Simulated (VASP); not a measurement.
OSZICAR of a VASP run on NbN (rock salt):

**OSZICAR**
```
       N       E                     dE             d eps       ncg     rms          rms(c)
DAV:   1     0.166740002139E+03    0.16674E+03   -0.10514E+04  2184   0.146E+03
DAV:   2    -0.142646433095E+02   -0.18100E+03   -0.17455E+03  2539   0.502E+02
DAV:   3    -0.234373589905E+02   -0.91727E+01   -0.86826E+01  3107   0.959E+01
DAV:   4    -0.239628141862E+02   -0.52546E+00   -0.52375E+00  3239   0.226E+01
DAV:   5    -0.239806044085E+02   -0.17790E-01   -0.17781E-01  3253   0.326E+00    0.129E+01
DAV:   6    -0.206825903424E+02    0.32980E+01   -0.15692E+01  3517   0.385E+01    0.459E+00
DAV:   7    -0.205465185775E+02    0.13607E+00   -0.80955E-01  3106   0.101E+01    0.277E+00
DAV:   8    -0.205354210162E+02    0.11098E-01   -0.18045E-01  2989   0.462E+00    0.853E-01
DAV:   9    -0.205315893046E+02    0.38317E-02   -0.36282E-02  3002   0.193E+00    0.458E-01
DAV:  10    -0.205317685418E+02   -0.17924E-03   -0.22375E-03  3219   0.611E-01    0.167E-01
DAV:  11    -0.205316525403E+02    0.11600E-03   -0.74045E-04  2781   0.274E-01    0.385E-02
DAV:  12    -0.205316507214E+02    0.18189E-05   -0.39542E-05  2940   0.776E-02    0.838E-03
DAV:  13    -0.205316510069E+02   -0.28558E-06   -0.23808E-06  2306   0.222E-02
   1 F= -.20531651E+02 E0= -.20532233E+02  d E =0.174584E-02
```

Problem. Which electronic solver shows in the log?

Solution. It is blocked Davidson (ALGO = Normal, or the opening steps of other solvers). The INCAR had ALGO = Normal.

Problem. Can the final energy be trusted as converged?

Solution. Only as far as the electronic loop goes: its last change in energy is below EDIFF = 1E-6, well before NELM = 100. That says nothing of the band count, which VASP warned is too small, so the energy should be checked with more bands (PBE GGA, plane waves, VASP's PBE PAW potentials (set 64)).

The compound is NbN in the rock salt structure, the cubic δ form, which competes with hexagonal ones. The cell was not relaxed at this level. The run is one of a series of settings (SIGMA = 0.2 against the base run), some of them coarse on purpose. VASP warned that the highest band is occupied, so more bands are needed.
